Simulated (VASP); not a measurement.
Set up this calculation in VASP 6.6.1, as the native input.

```yaml
Task: density of states
Functional: PBEsol
Potentials_or_basis: VASP PAW PBE potentials, release 64 (Fr_sv, Cl)
Cutoff: 520 eV
k_mesh: 6 × 6 × 6
Occupations: gaussian, width 0.05 eV
Spin: no spin polarisation
Dipole_correction: no
k_mesh_for_the_DOS: 9 × 9 × 9
Occupations_for_the_DOS: tetrahedron
Further_INCAR_settings: ALGO = Fast; EDIFF = 1e-06; NBANDS = 15
```

The system is FrCl.

```
Fr Cl
1.0
     0.00000    3.90647    3.90647
     3.90647    0.00000    3.90647
     3.90647    3.90647    0.00000
Fr Cl
1 1
Direct
  0.00000 0.00000 0.00000
  0.25000 0.25000 0.25000
```

The cell comes from a database or a generator and needn't be the stable form of this composition.

The input as run:

POSCAR

```
FrCl
1.0
    0.0000000000      3.9064706006      3.9064706006
    3.9064706006      0.0000000000      3.9064706006
    3.9064706006      3.9064706006      0.0000000000
Fr Cl
1 1
Direct
    0.0000000000      0.0000000000      0.0000000000
    0.2500000000      0.2500000000      0.2500000000
```

INCAR.step1

```
PREC = Accurate
ENCUT = 520
EDIFF = 1E-6
ISMEAR = 0
SIGMA = 0.05
LREAL = False
LASPH = True
NELM = 100
ALGO = Fast
ISIF = 2
LWAVE = False
LCHARG = True
GGA = PS
NBANDS = 15
```

KPOINTS.step1

```
regular mesh
0
Gamma
  6 6 6
```

INCAR.step2

```
PREC = Accurate
ENCUT = 520
EDIFF = 1E-6
ISMEAR = -5
SIGMA = 0.05
LREAL = False
LASPH = True
NELM = 100
ALGO = Fast
ISIF = 2
LWAVE = False
LCHARG = False
GGA = PS
LORBIT = 11
NBANDS = 15
NEDOS = 1001
ICHARG = 11
```

KPOINTS.step2

```
regular mesh
0
Gamma
  9 9 9
```

Potentials or basis: VASP PAW PBE potentials, release 64 (Fr_sv, Cl).

Command:

```bash
$ cat potpaw_PBE.64/Fr_sv/POTCAR potpaw_PBE.64/Cl/POTCAR > POTCAR
$ cp INCAR.step1 INCAR
$ cp KPOINTS.step1 KPOINTS
$ mpirun -np 1 vasp_std > vasp.out
$ cp INCAR.step2 INCAR
$ cp KPOINTS.step2 KPOINTS
$ mpirun -np 1 vasp_std > vasp.out
```

It gave:

- Valence electrons inside the program's atomic spheres: Fr 7.15; Cl 5.11

Caveat: spin-orbit coupling is left out, which moves the levels of the heavy elements.

Wall time 2.3 min on 1 thread of Intel(R) Xeon(R) Platinum 8375C CPU @ 2.90GHz (Ice Lake) (shared host), peak memory 0.29 GiB.
